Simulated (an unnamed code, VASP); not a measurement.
# AlTlO2 (chalcopyrite type (invented)) in two plane-wave programs, part 2 of 3

Wanted: the spread between two codes on one cell, functional and k mesh. The cell is generated by rule, not measured, and may not be a known phase. The cell is taken from a series of runs on this material, whose earlier steps may have relaxed, scaled, displaced or heated it; both programs get it as it stands.

VASP 6.6.1 and the unnamed code.

So far: The structure; the unnamed code: zone-centre phonons, PBEsol.

### 3. VASP: zone-centre phonons, PBEsol

Level of this step: PBEsol; plane waves and PAW (Tl_d, Al, O); invented cell (VASP).

The same cell, functional and mesh now go to VASP, with its own data sets.

Lines of VASP's logs that name or quote its potential files are left out.

Input file INCAR:

```
SYSTEM = AlTlO2
PREC = Accurate
ENCUT = 600
EDIFF = 1E-08
NELM = 120
ISMEAR = 0
SIGMA = 0.01
LREAL = .FALSE.
ALGO = Normal
GGA = PS
NBANDS = 36
LORBIT = 11
LWAVE = .FALSE.
LCHARG = .FALSE.
ISIF = 2
IBRION = 8
LEPSILON = .TRUE.
LASPH = .TRUE.
GGA_COMPAT = .FALSE.
EFERMI = MIDGAP
KPAR = 2
```

Input file POSCAR:

```
AlTlO2
1.0
   -2.7615892794      2.7615892794      3.9329369632
    2.7615892794     -2.7615892794      3.9329369632
    2.7615892794      2.7615892794     -3.9329369632
Tl Al O
2 2 4
Direct
    0.0000000000      0.0000000000      0.0000000000
    0.7500000000      0.2500000000      0.5000000000
    0.5000000000      0.5000000000      0.0000000000
    0.2500000000      0.7500000000      0.5000000000
    0.3750000000      0.7130563207      0.8380563207
    0.8750000000      0.5369436793      0.1619436793
    0.2869436793      0.1250000000      0.6619436793
    0.4630563207      0.6250000000      0.3380563207
```

Input file KPOINTS:

```
Automatic mesh
0
Gamma
6 6 6
0 0 0
```

The projector-augmented-wave data sets are Tl_d, Al and O (PBE family, release 64).

On the command line:

```sh
> mpirun -np 2 vasp_std
```

What it wrote:

```text
[banner, memory and clock lines left out]
running    2 mpi-ranks, on    1 nodes
 distrk:  each k-point on    1 cores,    2 groups
 distr:  one band on    1 cores,    1 groups

 POSCAR found type information on POSCAR TlAlO
 POSCAR found :  3 types and       8 ions
|                                                                             |
|               ----> ADVICE to this user running VASP <----                  |
|                                                                             |
|     You enforced a specific xc type in the INCAR file but a different       |
|     [... a line on the potential file left out ...]
|     I HOPE YOU KNOW WHAT YOU ARE DOING!                                     |
|                                                                             |

 LDA part: xc-table for (Slater+PW92), standard interpolation
 POSCAR, INCAR and KPOINTS ok, starting setup
 FFT: planning ... GRIDC
 FFT: planning ... GRID_SOFT
 FFT: planning ... GRID
 WAVECAR not read
 entering main loop
       N       E                     dE             d eps       ncg     rms          rms(c)
DAV:   1     0.366032452755E+03    0.36603E+03   -0.32069E+04  2160   0.163E+03
DAV:   2    -0.358837984972E+02   -0.40192E+03   -0.39122E+03  2520   0.356E+02
DAV:   3    -0.601223400885E+02   -0.24239E+02   -0.24137E+02  2448   0.828E+01
DAV:   4    -0.603808695069E+02   -0.25853E+00   -0.25833E+00  2456   0.947E+00
DAV:   5    -0.603835668290E+02   -0.26973E-02   -0.26972E-02  2424   0.986E-01    0.164E+01
DAV:   6    -0.513888357052E+02    0.89947E+01   -0.34911E+01  2376   0.410E+01    0.690E+00
DAV:   7    -0.514290212976E+02   -0.40186E-01   -0.33938E+00  2264   0.960E+00    0.404E+00
DAV:   8    -0.512795760650E+02    0.14945E+00   -0.92712E-01  2344   0.510E+00    0.125E+00
DAV:   9    -0.512407828421E+02    0.38793E-01   -0.20404E-01  2632   0.218E+00    0.265E-01
DAV:  10    -0.512425597461E+02   -0.17769E-02   -0.20727E-02  2500   0.699E-01    0.152E-01
DAV:  11    -0.512421699209E+02    0.38983E-03   -0.36370E-03  2460   0.319E-01    0.564E-02
DAV:  12    -0.512421869938E+02   -0.17073E-04   -0.40018E-04  2272   0.848E-02    0.425E-02
DAV:  13    -0.512421703242E+02    0.16670E-04   -0.14910E-04  2320   0.594E-02    0.808E-03
DAV:  14    -0.512421693956E+02    0.92861E-06   -0.12916E-05  2368   0.188E-02    0.390E-03
DAV:  15    -0.512421689617E+02    0.43384E-06   -0.10387E-06  2336   0.551E-03    0.671E-04
DAV:  16    -0.512421689648E+02   -0.30886E-08   -0.13078E-07  2300   0.177E-03    0.331E-04
DAV:  17    -0.512421689753E+02   -0.10440E-07   -0.32361E-08  1936   0.894E-04    0.343E-04
DAV:  18    -0.512421689932E+02   -0.17920E-07   -0.76280E-09  1132   0.454E-04    0.545E-05
DAV:  19    -0.512421689901E+02    0.30595E-08   -0.85777E-10  1104   0.143E-04
   1 F= -.51242169E+02 E0= -.51242169E+02  d E =0.000000E+00
 Linear response reoptimize wavefunctions to high precision
DAV:   1    -0.512421689874E+02    0.27039E-08   -0.18582E-10  1104   0.600E-05
DAV:   2    -0.512421689874E+02   -0.20918E-10   -0.28336E-11  1092   0.241E-05
 Linear response G [H, r] |phi>, progress :
  Direction:   1
       N       E                     dE             d eps       ncg     rms
RMM:   1    -0.231011751290E+03   -0.23101E+03    0.41526E+01  4041   0.103E+02
RMM:   2    -0.220727594497E+03    0.10284E+02   -0.12904E+01  3550   0.173E+01
RMM:   3    -0.220783869781E+03   -0.56275E-01   -0.17944E-01  3722   0.191E+00
RMM:   4    -0.220785315098E+03   -0.14453E-02   -0.53301E-03  3840   0.265E-01
RMM:   5    -0.220785223266E+03    0.91832E-04   -0.40478E-04  3892   0.481E-02
RMM:   6    -0.220785204850E+03    0.18416E-04   -0.45171E-05  3923   0.957E-03
RMM:   7    -0.220785201491E+03    0.33593E-05   -0.34912E-06  3938   0.220E-03
RMM:   8    -0.220785200943E+03    0.54812E-06    0.26073E-05  3672   0.650E-04
RMM:   9    -0.220785200567E+03    0.37625E-06    0.44037E-05  2559   0.322E-04
RMM:  10    -0.220785200852E+03   -0.28539E-06    0.16447E-05  1832   0.259E-04
RMM:  11    -0.220785200607E+03    0.24445E-06    0.22321E-05  1676   0.247E-04
RMM:  12    -0.220785200800E+03   -0.19243E-06    0.18920E-05  1631   0.244E-04
RMM:  13    -0.220785200869E+03   -0.69189E-07    0.18792E-05  1615   0.245E-04
 Linear response G [H, r] |phi>, progress :
  Direction:   2
       N       E                     dE             d eps       ncg     rms
RMM:   1    -0.231265581526E+03   -0.23127E+03    0.47514E+01  4030   0.103E+02
RMM:   2    -0.220292653626E+03    0.10973E+02   -0.13017E+01  3547   0.173E+01
RMM:   3    -0.220348018789E+03   -0.55365E-01   -0.18231E-01  3716   0.193E+00
RMM:   4    -0.220349203629E+03   -0.11848E-02   -0.64316E-03  3842   0.270E-01
RMM:   5    -0.220349038804E+03    0.16483E-03   -0.60679E-04  3883   0.492E-02
RMM:   6    -0.220349003793E+03    0.35011E-04   -0.71130E-05  3902   0.982E-03
[...]
Linear response DOF=           7
 Linear response progress:
  Degree of freedom:   1/  7
       N       E                     dE             d eps       ncg     rms          rms(c)
RMM:   1    -0.344968132657E+00   -0.34497E+00   -0.24155E-01 13995   0.244E+00
RMM:   2    -0.345883285507E+00   -0.91515E-03   -0.28143E-03 12158   0.288E-01    0.438E-02
RMM:   3    -0.345574020063E+00    0.30927E-03   -0.68034E-05 14452   0.409E-02    0.255E-02
[...]
RMM:   7    -0.952060463221E-02    0.39111E-05   -0.29431E-07 13373   0.295E-03    0.759E-04
RMM:   8    -0.952047948798E-02    0.12514E-06   -0.29912E-07 13594   0.810E-04    0.165E-04
RMM:   9    -0.952046870108E-02    0.10787E-07   -0.85967E-08 13697   0.203E-04    0.569E-05
RMM:  10    -0.952047989000E-02   -0.11189E-07   -0.19025E-09 13710   0.602E-05    0.135E-05
RMM:  11    -0.952048868403E-02   -0.87940E-08   -0.16591E-08 13797   0.162E-05    0.467E-06
 first order change of Fermi-energy  -0.20568E-05
 force on displaced ion       3 direction 1 : -26.070  -0.002  -0.000
 Born effective charge ion    3 direction 1 :   2.737   0.401  -0.000
 Linear response progress:
  Degree of freedom:   4/  7
       N       E                     dE             d eps       ncg     rms          rms(c)
RMM:   1    -0.224622194722E-01   -0.22462E-01   -0.49765E-02 14223   0.877E-01
RMM:   2    -0.973779773229E-02    0.12724E-01   -0.23912E-03  7780   0.255E-01    0.132E-01
RMM:   3    -0.941807313488E-02    0.31972E-03   -0.98974E-04  7764   0.130E-01    0.564E-02
RMM:   4    -0.933312480013E-02    0.84948E-04   -0.40636E-05  8027   0.323E-02    0.327E-02
RMM:   5    -0.928357968710E-02    0.49545E-04   -0.51777E-05  7786   0.325E-02    0.645E-03
RMM:   6    -0.926835503693E-02    0.15225E-04   -0.42811E-06  8019   0.903E-03    0.253E-03
RMM:   7    -0.926514440163E-02    0.32106E-05    0.96824E-07  8109   0.288E-03    0.701E-04
RMM:   8    -0.926518944521E-02   -0.45044E-07    0.19183E-08  8248   0.770E-04    0.118E-04
RMM:   9    -0.926516111060E-02    0.28335E-07   -0.29961E-09  8332   0.160E-04    0.580E-05
RMM:  10    -0.926518179442E-02   -0.20684E-07    0.19096E-10  8353   0.666E-05    0.140E-05
RMM:  11    -0.926519160547E-02   -0.98111E-08   -0.31082E-08  8350   0.208E-05    0.425E-06
 first order change of Fermi-energy  -0.49935E-06
 force on displaced ion       3 direction 3 :   0.000  -0.000 -24.542
 Born effective charge ion    3 direction 3 :   0.000   0.000   2.518
 Linear response progress:
  Degree of freedom:   5/  7
       N       E                     dE             d eps       ncg     rms          rms(c)
RMM:   1    -0.371981209404E+00   -0.37198E+00    0.34927E-01 10036   0.250E+00
RMM:   2    -0.368135229831E+00    0.38460E-02   -0.60970E-03  7683   0.298E-01    0.143E-01
RMM:   3    -0.369160424761E+00   -0.10252E-02   -0.14811E-03  8002   0.137E-01    0.689E-02
RMM:   4    -0.370073494462E+00   -0.91307E-03   -0.31934E-04  7625   0.707E-02    0.298E-02
RMM:   5    -0.370673033031E+00   -0.59954E-03   -0.81639E-05  7584   0.363E-02    0.108E-02
RMM:   6    -0.370677317621E+00   -0.42846E-05   -0.65782E-06  8059   0.104E-02    0.413E-03
RMM:   7    -0.370651839568E+00    0.25478E-04   -0.74114E-07  8130   0.354E-03    0.856E-04
RMM:   8    -0.370652001616E+00   -0.16205E-06   -0.38345E-08  8317   0.871E-04    0.298E-04
RMM:   9    -0.370650633365E+00    0.13683E-05    0.33396E-10  8335   0.289E-04    0.104E-04
RMM:  10    -0.370650688231E+00   -0.54866E-07   -0.11067E-09  8240   0.961E-05    0.333E-05
RMM:  11    -0.370650849868E+00   -0.16164E-06   -0.10939E-09  8459   0.353E-05    0.115E-05
RMM:  12    -0.370650815165E+00    0.34703E-07    0.33192E-09  8333   0.118E-05    0.448E-06
RMM:  13    -0.370650834664E+00   -0.19499E-07   -0.32423E-09  7070   0.455E-06    0.609E-07
RMM:  14    -0.370650834634E+00    0.29474E-10    0.13465E-10  5393   0.127E-06    0.348E-07
 first order change of Fermi-energy   0.35220E+00
 force on displaced ion       5 direction 1 :  -5.449  -0.000   0.000
 Born effective charge ion    5 direction 1 :  -2.378   0.000   0.000
 Linear response progress:
  Degree of freedom:   6/  7
       N       E                     dE             d eps       ncg     rms          rms(c)
RMM:   1    -0.374176824115E+00   -0.37418E+00    0.50658E-01 17052   0.257E+00
RMM:   2    -0.371388762378E+00    0.27881E-02   -0.75122E-03 12861   0.317E-01    0.171E-01
RMM:   3    -0.372290699685E+00   -0.90194E-03   -0.14467E-03 11974   0.142E-01    0.872E-02
RMM:   4    -0.374071811555E+00   -0.17811E-02   -0.15770E-03 13080   0.128E-01    0.204E-02
RMM:   5    -0.374021405854E+00    0.50406E-04   -0.30900E-05 13290   0.220E-02    0.868E-03
RMM:   6    -0.374029108698E+00   -0.77028E-05   -0.40881E-06 13457   0.818E-03    0.242E-03
RMM:   7    -0.374062887771E+00   -0.33779E-04   -0.68870E-07 13619   0.285E-03    0.132E-03
RMM:   8    -0.374054743655E+00    0.81441E-05   -0.50547E-08 13668   0.992E-04    0.309E-04
RMM:   9    -0.374054443614E+00    0.30004E-06    0.46836E-11 13694   0.179E-04    0.990E-05
RMM:  10    -0.374054564446E+00   -0.12083E-06    0.35225E-09 13801   0.703E-05    0.274E-05
RMM:  11    -0.374054475040E+00    0.89406E-07    0.26696E-09 13874   0.255E-05    0.998E-06
RMM:  12    -0.374054475696E+00   -0.65687E-09    0.16748E-09 12812   0.610E-06    0.295E-06
 first order change of Fermi-energy   0.12701E-04
 force on displaced ion       5 direction 2 :  -0.001 -23.418  15.169
 Born effective charge ion    5 direction 2 :  -0.000  -2.507   0.090
 Linear response progress:
  Degree of freedom:   7/  7
       N       E                     dE             d eps       ncg     rms          rms(c)
RMM:   1    -0.372402393025E+00   -0.37240E+00    0.41349E-01 16701   0.252E+00
RMM:   2    -0.369581677335E+00    0.28207E-02   -0.69256E-03 12715   0.298E-01    0.144E-01
RMM:   3    -0.370615162864E+00   -0.10335E-02   -0.10610E-03 12007   0.124E-01    0.732E-02
RMM:   4    -0.372255897080E+00   -0.16407E-02   -0.11146E-03 12900   0.112E-01    0.182E-02
RMM:   5    -0.372199554465E+00    0.56343E-04   -0.31549E-05 13027   0.233E-02    0.382E-03
RMM:   6    -0.372249780423E+00   -0.50226E-04   -0.12012E-06 13596   0.438E-03    0.195E-03
RMM:   7    -0.372247907769E+00    0.18727E-05   -0.78593E-08 13654   0.145E-03    0.732E-04
RMM:   8    -0.372246038244E+00    0.18695E-05   -0.96413E-09 13692   0.413E-04    0.324E-04
RMM:   9    -0.372247432202E+00   -0.13940E-05   -0.46153E-10 13845   0.205E-04    0.588E-05
RMM:  10    -0.372247123673E+00    0.30853E-06    0.14021E-10 13815   0.480E-05    0.220E-05
RMM:  11    -0.372247169913E+00   -0.46239E-07    0.19453E-11 13942   0.194E-05    0.407E-06
RMM:  12    -0.372247168692E+00    0.12208E-08   -0.62172E-10 12486   0.504E-06    0.173E-06
 first order change of Fermi-energy   0.31087E-04
 force on displaced ion       5 direction 3 :  -0.001  15.168 -13.268
 Born effective charge ion    5 direction 3 :   0.000   0.100  -2.144
 Born effective charges drift removed
 Linear response finished
```

(Part 2 of 3 ends here.)

[Lines on the potential files, build, host, timing and source positions are cut from VASP's logs without a mark.]

[Logs are printed without paths, hosts, clocks, repeated set-up lines and the standing remarks that a program may print on its own settings, such as how far it seeks lower states.]

[Hosts, paths, dates, database ids (printed as entryN), source tags and the programs' standing remarks are cut or masked in the printed files.]

[VASP runs that did not converge can be left out without a line of their own.]
